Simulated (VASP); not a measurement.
# SiMo3: accuracy against cost in the speed settings and precision settings, part 2 of 4

Aim: find what the speed settings and precision settings change for SiMo3, and what they cost. The series runs use LDA. The start is a cell from a database of measured crystal structures.

VASP 6.6.1; LDA; plane waves and PAW (Si, Mo_sv).

Still holding for the runs below: The k-mesh is coarse for a metal.

So far. Step 2 (Speed settings: KPAR = 1, NCORE = 1): The series starts at -10.9887 eV an atom and -8.64 GPa, after 13 cycles in 4.4 s. Step 3 (Speed settings: KPAR = 1, NCORE = 2): Against the first of the series the energy stays within 0.01 meV an atom and the pressure within 0.01 GPa, after 13 cycles in 4.6 s.

### Step 4. Speed settings: KPAR = 1, NCORE = 8

Contents of INCAR:

```
SYSTEM = SiMo3
PREC = Accurate
ENCUT = 400
EDIFF = 1E-06
NELM = 100
ISMEAR = -1
SIGMA = 0.05
LREAL = .FALSE.
ALGO = Normal
GGA = CA
NBANDS = 57
LASPH = .TRUE.
LORBIT = 11
LWAVE = .FALSE.
LCHARG = .FALSE.
KPAR = 1
NCORE = 8
ISIF = 2
```

Contents of POSCAR:

```
SiMo3
1.0
    4.8890000000      0.0000000000      0.0000000000
    0.0000000000      4.8890000000      0.0000000000
    0.0000000000      0.0000000000      4.8890000000
Si Mo
2 6
Direct
    0.0000000000      0.0000000000      0.0000000000
    0.5000000000      0.5000000000      0.5000000000
    0.2500000000      0.0000000000      0.5000000000
    0.5000000000      0.7500000000      0.0000000000
    0.7500000000      0.0000000000      0.5000000000
    0.5000000000      0.2500000000      0.0000000000
    0.0000000000      0.5000000000      0.7500000000
    0.0000000000      0.5000000000      0.2500000000
```

Contents of KPOINTS:

```
Automatic mesh
0
Gamma
5 5 5
0 0 0
```

PAW data sets: Si and Mo_sv (PBE family, release 64).

Run with:

```bash
> mpirun -np 8 vasp_std
```

What it wrote:

```text
[banner, memory and clock lines left out]
running    8 mpi-ranks, on    1 nodes
[...]
[... a notice as in an earlier step ...]

 [... a notice as in an earlier step ...]

 LDA part: xc-table for (Slater(with rela. corr.)+CA(PZ))
 , standard interpolation
 POSCAR, INCAR and KPOINTS ok, starting setup
[...]
entering main loop
       N       E                     dE             d eps       ncg     rms          rms(c)
DAV:   1     0.950183717525E+03    0.95018E+03   -0.49021E+04  1164   0.136E+03
DAV:   2    -0.505855946588E+02   -0.10008E+04   -0.96842E+03  1238   0.470E+02
DAV:   3    -0.918626375751E+02   -0.41277E+02   -0.40005E+02  1454   0.856E+01
DAV:   4    -0.927822202962E+02   -0.91958E+00   -0.90669E+00  1375   0.106E+01
[...]
DAV:  11    -0.879200029220E+02   -0.51260E-05   -0.57158E-05  1439   0.374E-02    0.236E-02
DAV:  12    -0.879200014243E+02    0.14976E-05   -0.11508E-05  1320   0.185E-02    0.431E-03
DAV:  13    -0.879200013800E+02    0.44383E-07   -0.26918E-07   814   0.219E-03
   1 F= -.87920001E+02 E0= -.87909466E+02  d E =-.210699E-01
```

The job ended after 4.8 s (8 MPI ranks of Intel Xeon 6975P-C (Granite Rapids), shared host; peak memory 0.83 GiB; 27 s of CPU time).

Parts of OUTCAR (step 4):

```text
  Total       -6.3020584     -6.3020584     -6.3020584     -0.0000000      0.0000000     -0.0000000
  in kB      -86.4038100    -86.4038100    -86.4038100     -0.0000000      0.0000000     -0.0000000
  external PRESSURE =     -86.4038100 kB  Pullay stress =       0.0000000 kB

 POSITION                                       TOTAL-FORCE (eV/Angst)
 -----------------------------------------------------------------------------------
      0.00000      0.00000      0.00000        -0.000000      0.000000      0.000000
      2.44450      2.44450      2.44450        -0.000000      0.000000      0.000000
      1.22225      0.00000      2.44450         0.000000      0.000000     -0.000000
      2.44450      3.66675      0.00000        -0.000000      0.000000     -0.000000
      3.66675      0.00000      2.44450        -0.000000     -0.000000      0.000000
      2.44450      1.22225      0.00000        -0.000000     -0.000000     -0.000000
      0.00000      2.44450      3.66675         0.000000     -0.000000     -0.000000
      0.00000      2.44450      1.22225         0.000000     -0.000000      0.000000
 -----------------------------------------------------------------------------------
    total drift:                                0.000000     -0.000000     -0.000000

  FREE ENERGIE OF THE ION-ELECTRON SYSTEM (eV)
  ---------------------------------------------------
  free  energy   TOTEN  =       -87.9200013800 eV

  energy  without entropy=      -87.8989314802  energy(sigma->0) =      -87.90946643

[... 1 part as in an earlier step ...]

[... 2 further parts left out ...]
[key lines of the parts left out:]
E-fermi :  12.5493
```

Against the first of the series the energy stays within 0.01 meV an atom and the pressure within 0.01 GPa, after 13 cycles in 4.8 s.

### Step 5. Speed settings: KPAR = 2, NCORE = 1

INCAR: that of step 4 with these lines changed.

```diff
@@ -15,4 +15,4 @@
 LCHARG = .FALSE.
-KPAR = 1
-NCORE = 8
+KPAR = 2
+NCORE = 1
 ISIF = 2
```

POSCAR is that of step 4.

KPOINTS is that of step 4.

Run with:

```bash
> mpirun -np 8 vasp_std
```

What it wrote:

```text
[banner, memory and clock lines left out]
running    8 mpi-ranks, on    1 nodes
[...]
[... a notice as in an earlier step ...]

 [... a notice as in an earlier step ...]

 LDA part: xc-table for (Slater(with rela. corr.)+CA(PZ))
 , standard interpolation
 [... a notice as in an earlier step ...]

 POSCAR, INCAR and KPOINTS ok, starting setup
[...]
entering main loop
       N       E                     dE             d eps       ncg     rms          rms(c)
DAV:   1     0.960016802950E+03    0.96002E+03   -0.48620E+04  1208   0.130E+03
DAV:   2    -0.554327882527E+02   -0.10154E+04   -0.98154E+03  1316   0.454E+02
DAV:   3    -0.921123253530E+02   -0.36680E+02   -0.35531E+02  1512   0.819E+01
DAV:   4    -0.927874846594E+02   -0.67516E+00   -0.66810E+00  1448   0.949E+00
DAV:   5    -0.928004604382E+02   -0.12976E-01   -0.12959E-01  1440   0.126E+00    0.471E+01
DAV:   6    -0.883568508018E+02    0.44436E+01   -0.14745E+01  1336   0.168E+01    0.124E+01
DAV:   7    -0.879889026396E+02    0.36795E+00   -0.94984E-01  1504   0.390E+00    0.329E+00
DAV:   8    -0.879218618451E+02    0.67041E-01   -0.13471E-01  1328   0.113E+00    0.550E-01
DAV:   9    -0.879203319249E+02    0.15299E-02   -0.66462E-03  1388   0.275E-01    0.290E-01
[... 1 cycle as in an earlier step ...]
DAV:  11    -0.879200033690E+02   -0.58460E-05   -0.47489E-05  1436   0.339E-02    0.223E-02
DAV:  12    -0.879200014071E+02    0.19619E-05   -0.11680E-05  1376   0.183E-02    0.355E-03
DAV:  13    -0.879200013810E+02    0.26121E-07   -0.18489E-07   740   0.193E-03
   1 F= -.87920001E+02 E0= -.87909466E+02  d E =-.210699E-01
```

Elapsed: 4 s, on 8 MPI ranks; peak memory 1 GiB; 22 s of CPU time.

OUTCAR, selected parts (step 5):

```text
  Total       -6.3022894     -6.3022894     -6.3022894     -0.0000000     -0.0000000     -0.0000000
  in kB      -86.4069772    -86.4069772    -86.4069772     -0.0000000     -0.0000000     -0.0000000
  external PRESSURE =     -86.4069772 kB  Pullay stress =       0.0000000 kB

 POSITION                                       TOTAL-FORCE (eV/Angst)
 -----------------------------------------------------------------------------------
      0.00000      0.00000      0.00000         0.000000     -0.000000     -0.000000
      2.44450      2.44450      2.44450         0.000000     -0.000000     -0.000000
      1.22225      0.00000      2.44450         0.000000     -0.000000      0.000000
      2.44450      3.66675      0.00000        -0.000000     -0.000000     -0.000000
      3.66675      0.00000      2.44450        -0.000000      0.000000     -0.000000
      2.44450      1.22225      0.00000        -0.000000      0.000000      0.000000
      0.00000      2.44450      3.66675        -0.000000      0.000000     -0.000000
      0.00000      2.44450      1.22225        -0.000000     -0.000000      0.000000
 -----------------------------------------------------------------------------------
    total drift:                                0.000000     -0.000000     -0.000000

  FREE ENERGIE OF THE ION-ELECTRON SYSTEM (eV)
  ---------------------------------------------------
  free  energy   TOTEN  =       -87.9200013810 eV

  energy  without entropy=      -87.8989315308  energy(sigma->0) =      -87.90946646

[... 2 parts as in an earlier step ...]

[... 1 further part left out ...]
[key lines of the parts left out:]
E-fermi :  12.5493
```

Against the first of the series the energy stays within 0.01 meV an atom and the pressure within 0.01 GPa, after 13 cycles in 4 s.

### Step 6. Speed settings: KPAR = 2, NCORE = 4

INCAR: that of step 5 with these lines changed.

```diff
@@ -16,3 +16,3 @@
 KPAR = 2
-NCORE = 1
+NCORE = 4
 ISIF = 2
```

POSCAR is that of step 5.

KPOINTS is that of step 5.

Run with:

```bash
> mpirun -np 8 vasp_std
```

What it wrote:

```text
[banner, memory and clock lines left out]
running    8 mpi-ranks, on    1 nodes
[...]
[... a notice as in an earlier step ...]

 LDA part: xc-table for (Slater(with rela. corr.)+CA(PZ))
 , standard interpolation
 POSCAR, INCAR and KPOINTS ok, starting setup
[...]
entering main loop
       N       E                     dE             d eps       ncg     rms          rms(c)
DAV:   1     0.950183717523E+03    0.95018E+03   -0.49021E+04  1164   0.136E+03
DAV:   2    -0.505855946618E+02   -0.10008E+04   -0.96842E+03  1238   0.470E+02
DAV:   3    -0.918626375754E+02   -0.41277E+02   -0.40005E+02  1454   0.856E+01
DAV:   4    -0.927822202964E+02   -0.91958E+00   -0.90669E+00  1375   0.106E+01
[...]
DAV:  11    -0.879200029207E+02   -0.51260E-05   -0.57158E-05  1439   0.374E-02    0.236E-02
DAV:  12    -0.879200014254E+02    0.14953E-05   -0.11508E-05  1320   0.185E-02    0.431E-03
DAV:  13    -0.879200013788E+02    0.46670E-07   -0.26919E-07   814   0.219E-03
   1 F= -.87920001E+02 E0= -.87909466E+02  d E =-.210699E-01
```

Wall time 4 s (8 MPI ranks); peak memory 0.99 GiB.

OUTCAR, selected parts (step 6):

```text
  Total       -6.3020584     -6.3020584     -6.3020584      0.0000000     -0.0000000      0.0000000
  in kB      -86.4038101    -86.4038101    -86.4038101      0.0000000     -0.0000000      0.0000000
  external PRESSURE =     -86.4038101 kB  Pullay stress =       0.0000000 kB

 POSITION                                       TOTAL-FORCE (eV/Angst)
 -----------------------------------------------------------------------------------
      0.00000      0.00000      0.00000         0.000000      0.000000     -0.000000
      2.44450      2.44450      2.44450         0.000000      0.000000     -0.000000
      1.22225      0.00000      2.44450         0.000000     -0.000000      0.000000
      2.44450      3.66675      0.00000        -0.000000      0.000000     -0.000000
      3.66675      0.00000      2.44450        -0.000000     -0.000000     -0.000000
      2.44450      1.22225      0.00000        -0.000000      0.000000      0.000000
      0.00000      2.44450      3.66675        -0.000000      0.000000     -0.000000
      0.00000      2.44450      1.22225         0.000000     -0.000000      0.000000
 -----------------------------------------------------------------------------------
    total drift:                                0.000000     -0.000000     -0.000000

  FREE ENERGIE OF THE ION-ELECTRON SYSTEM (eV)
  ---------------------------------------------------
  free  energy   TOTEN  =       -87.9200013788 eV

  energy  without entropy=      -87.8989314790  energy(sigma->0) =      -87.90946643

[... 2 parts as in an earlier step ...]

[... 1 further part left out ...]
[key lines of the parts left out:]
E-fermi :  12.5493
```

Against the first of the series the energy stays within 0.01 meV an atom and the pressure within 0.01 GPa, after 13 cycles in 4 s.

### Step 7. Speed settings: KPAR = 8, NCORE = 1

INCAR: that of step 6 with these lines changed.

```diff
@@ -15,4 +15,4 @@
 LCHARG = .FALSE.
-KPAR = 2
-NCORE = 4
+KPAR = 8
+NCORE = 1
 ISIF = 2
```

POSCAR is that of step 6.

KPOINTS is that of step 6.

Run with:

```bash
> mpirun -np 8 vasp_std
```

What it wrote:

```text
[banner, memory and clock lines left out]
running    8 mpi-ranks, on    1 nodes
[...]
[... a notice as in an earlier step ...]

 [... a notice as in an earlier step ...]

 LDA part: xc-table for (Slater(with rela. corr.)+CA(PZ))
 , standard interpolation
 POSCAR, INCAR and KPOINTS ok, starting setup
[...]
entering main loop
       N       E                     dE             d eps       ncg     rms          rms(c)
DAV:   1     0.950183717526E+03    0.95018E+03   -0.49021E+04  1164   0.136E+03
DAV:   2    -0.505855946606E+02   -0.10008E+04   -0.96842E+03  1238   0.470E+02
DAV:   3    -0.918626375769E+02   -0.41277E+02   -0.40005E+02  1454   0.856E+01
DAV:   4    -0.927822202955E+02   -0.91958E+00   -0.90669E+00  1375   0.106E+01
DAV:   5    -0.928003509891E+02   -0.18131E-01   -0.18096E-01  1416   0.141E+00    0.471E+01
DAV:   6    -0.883519227314E+02    0.44484E+01   -0.15591E+01  1262   0.177E+01    0.123E+01
DAV:   7    -0.879886460337E+02    0.36328E+00   -0.10390E+00  1439   0.415E+00    0.331E+00
[... 1 cycle as in an earlier step ...]
DAV:   9    -0.879203420141E+02    0.14715E-02   -0.79241E-03  1390   0.294E-01    0.295E-01
[... 1 cycle as in an earlier step ...]
DAV:  11    -0.879200029206E+02   -0.51258E-05   -0.57158E-05  1439   0.374E-02    0.236E-02
DAV:  12    -0.879200014244E+02    0.14961E-05   -0.11508E-05  1320   0.185E-02    0.431E-03
DAV:  13    -0.879200013795E+02    0.44902E-07   -0.26920E-07   814   0.219E-03
   1 F= -.87920001E+02 E0= -.87909466E+02  d E =-.210699E-01
```

The job ended after 5.4 s (8 MPI ranks; peak memory 1.4 GiB).

From OUTCAR (step 7):

```text
  Total       -6.3020583     -6.3020583     -6.3020583      0.0000000      0.0000000      0.0000000
  in kB      -86.4038094    -86.4038094    -86.4038094      0.0000000      0.0000000      0.0000000
  external PRESSURE =     -86.4038094 kB  Pullay stress =       0.0000000 kB

 POSITION                                       TOTAL-FORCE (eV/Angst)
 -----------------------------------------------------------------------------------
      0.00000      0.00000      0.00000        -0.000000     -0.000000      0.000000
      2.44450      2.44450      2.44450        -0.000000     -0.000000      0.000000
      1.22225      0.00000      2.44450        -0.000000      0.000000     -0.000000
      2.44450      3.66675      0.00000         0.000000     -0.000000      0.000000
      3.66675      0.00000      2.44450         0.000000      0.000000      0.000000
      2.44450      1.22225      0.00000        -0.000000      0.000000     -0.000000
      0.00000      2.44450      3.66675         0.000000     -0.000000     -0.000000
      0.00000      2.44450      1.22225         0.000000     -0.000000      0.000000
 -----------------------------------------------------------------------------------
    total drift:                                0.000000     -0.000000     -0.000000

  FREE ENERGIE OF THE ION-ELECTRON SYSTEM (eV)
  ---------------------------------------------------
  free  energy   TOTEN  =       -87.9200013795 eV

  energy  without entropy=      -87.8989314797  energy(sigma->0) =      -87.90946643

[... 2 parts as in an earlier step ...]

[... 1 further part left out ...]
[key lines of the parts left out:]
E-fermi :  12.5493
```

Against the first of the series the energy stays within 0.01 meV an atom and the pressure within 0.01 GPa, after 13 cycles in 5.4 s.

### Step 8. Speed settings: LREAL = Auto

INCAR: that of step 7 with these lines changed.

```diff
@@ -7,3 +7,3 @@
 SIGMA = 0.05
-LREAL = .FALSE.
+LREAL = Auto
 ALGO = Normal
@@ -16,3 +16,2 @@
 KPAR = 8
-NCORE = 1
 ISIF = 2
```

POSCAR is that of step 7.

KPOINTS is that of step 7.

Run with:

```bash
> mpirun -np 8 vasp_std
```

What it wrote:

```text
[banner, memory and clock lines left out]
running    8 mpi-ranks, on    1 nodes
[...]
[... a notice as in an earlier step ...]

|                                                                             |
|               ----> ADVICE to this user running VASP <----                  |
|                                                                             |
|     You have a (more or less) 'small supercell' and for smaller cells       |
|     it is recommended to use the reciprocal-space projection scheme!        |
|     The real-space optimization is not efficient for small cells and it     |
|     is also less accurate ...                                               |
|     Therefore, set LREAL=.FALSE. in the INCAR file.                         |
|                                                                             |

 [... a notice as in an earlier step ...]

 LDA part: xc-table for (Slater(with rela. corr.)+CA(PZ))
 , standard interpolation
 POSCAR, INCAR and KPOINTS ok, starting setup
[...]
entering main loop
       N       E                     dE             d eps       ncg     rms          rms(c)
DAV:   1     0.950180775631E+03    0.95018E+03   -0.49021E+04  1164   0.136E+03
DAV:   2    -0.505873234147E+02   -0.10008E+04   -0.96842E+03  1238   0.470E+02
DAV:   3    -0.918651380468E+02   -0.41278E+02   -0.40005E+02  1454   0.856E+01
DAV:   4    -0.927847689201E+02   -0.91963E+00   -0.90674E+00  1375   0.106E+01
[...]
DAV:  11    -0.879224637304E+02   -0.51148E-05   -0.57157E-05  1439   0.374E-02    0.236E-02
DAV:  12    -0.879224622346E+02    0.14958E-05   -0.11502E-05  1320   0.185E-02    0.431E-03
DAV:  13    -0.879224621889E+02    0.45708E-07   -0.26910E-07   814   0.219E-03
   1 F= -.87922462E+02 E0= -.87911927E+02  d E =-.210709E-01
```

The job ended after 8.6 s (8 MPI ranks; peak memory 1.4 GiB).

Parts of OUTCAR (step 8):

```text
  Total       -6.3095868     -6.3095868     -6.3095868      0.0000000     -0.0000000     -0.0000000
  in kB      -86.5070276    -86.5070276    -86.5070276      0.0000000     -0.0000000     -0.0000000
  external PRESSURE =     -86.5070276 kB  Pullay stress =       0.0000000 kB

 POSITION                                       TOTAL-FORCE (eV/Angst)
 -----------------------------------------------------------------------------------
      0.00000      0.00000      0.00000        -0.000000      0.000000      0.000000
      2.44450      2.44450      2.44450        -0.000000      0.000000      0.000000
      1.22225      0.00000      2.44450         0.000000      0.000000      0.000000
      2.44450      3.66675      0.00000        -0.000000     -0.000000     -0.000000
      3.66675      0.00000      2.44450        -0.000000     -0.000000     -0.000000
      2.44450      1.22225      0.00000         0.000000      0.000000      0.000000
      0.00000      2.44450      3.66675        -0.000000      0.000000      0.000000
      0.00000      2.44450      1.22225        -0.000000      0.000000     -0.000000
 -----------------------------------------------------------------------------------
    total drift:                                0.000000     -0.000000     -0.000000

  FREE ENERGIE OF THE ION-ELECTRON SYSTEM (eV)
  ---------------------------------------------------
  free  energy   TOTEN  =       -87.9224621889 eV

  energy  without entropy=      -87.9013913175  energy(sigma->0) =      -87.91192675

[... 2 parts as in an earlier step ...]

[... 1 further part left out ...]
[key lines of the parts left out:]
E-fermi :  12.5493
```

Against the first of the series the energy moves by -0.31 meV an atom and the pressure by -0.01 GPa, after 13 cycles in 8.6 s.

### Step 9. Speed settings: NSIM = 1

INCAR: that of step 8 with these lines changed.

```diff
@@ -7,3 +7,3 @@
 SIGMA = 0.05
-LREAL = Auto
+LREAL = .FALSE.
 ALGO = Normal
@@ -17 +17,2 @@
 ISIF = 2
+NSIM = 1
```

POSCAR is that of step 8.

KPOINTS is that of step 8.

Run with:

```bash
> mpirun -np 8 vasp_std
```

What it wrote:

```text
[... set-up lines as in an earlier step ...]
 entering main loop
       N       E                     dE             d eps       ncg     rms          rms(c)
DAV:   1     0.101615153665E+04    0.10162E+04   -0.48156E+04  1212   0.136E+03
DAV:   2    -0.382903926142E+02   -0.10544E+04   -0.10143E+04  1231   0.479E+02
DAV:   3    -0.911188061995E+02   -0.52828E+02   -0.50524E+02  1439   0.962E+01
DAV:   4    -0.927604081663E+02   -0.16416E+01   -0.16033E+01  1382   0.135E+01
[...]
DAV:  11    -0.879200037183E+02   -0.67285E-05   -0.71053E-05  1369   0.403E-02    0.221E-02
DAV:  12    -0.879200014876E+02    0.22307E-05   -0.17380E-05  1300   0.212E-02    0.773E-03
DAV:  13    -0.879200013771E+02    0.11042E-06   -0.52425E-07   793   0.283E-03
   1 F= -.87920001E+02 E0= -.87909466E+02  d E =-.210699E-01
```

Wall time 5.8 s (8 MPI ranks); peak memory 1.3 GiB.

From OUTCAR (step 9):

```text
  Total       -6.3022236     -6.3022236     -6.3022236     -0.0000000     -0.0000000     -0.0000000
  in kB      -86.4060756    -86.4060756    -86.4060756     -0.0000000     -0.0000000     -0.0000000
  external PRESSURE =     -86.4060756 kB  Pullay stress =       0.0000000 kB

 POSITION                                       TOTAL-FORCE (eV/Angst)
 -----------------------------------------------------------------------------------
      0.00000      0.00000      0.00000        -0.000000      0.000000     -0.000000
      2.44450      2.44450      2.44450        -0.000000      0.000000     -0.000000
      1.22225      0.00000      2.44450        -0.000000      0.000000      0.000000
      2.44450      3.66675      0.00000         0.000000      0.000000      0.000000
      3.66675      0.00000      2.44450         0.000000     -0.000000      0.000000
      2.44450      1.22225      0.00000         0.000000     -0.000000     -0.000000
      0.00000      2.44450      3.66675         0.000000     -0.000000     -0.000000
      0.00000      2.44450      1.22225        -0.000000      0.000000      0.000000
 -----------------------------------------------------------------------------------
    total drift:                                0.000000     -0.000000     -0.000000

  FREE ENERGIE OF THE ION-ELECTRON SYSTEM (eV)
  ---------------------------------------------------
  free  energy   TOTEN  =       -87.9200013771 eV

  energy  without entropy=      -87.8989314954  energy(sigma->0) =      -87.90946644

[... 2 parts as in an earlier step ...]

[... 1 further part left out ...]
[key lines of the parts left out:]
E-fermi :  12.5493
```

Against the first of the series the energy stays within 0.01 meV an atom and the pressure within 0.01 GPa, after 13 cycles in 5.8 s.

(Part 2 of 4 ends here.)

[Lines on the potential files, build, host, timing and source positions are cut from VASP's logs without a mark.]

[Logs are printed without paths, hosts, clocks, repeated set-up lines and the standing remarks that a program may print on its own settings, such as how far it seeks lower states.]

[Hosts, paths, dates, database ids (printed as entryN), source tags and the programs' standing remarks are cut or masked in the printed files.]

[A measured line is paired with the nearest computed mode of its activity, which favours agreement.]

[In band tables of VASP the shares of atoms and orbitals are scaled to a sum of 1 inside the atoms' spheres.]
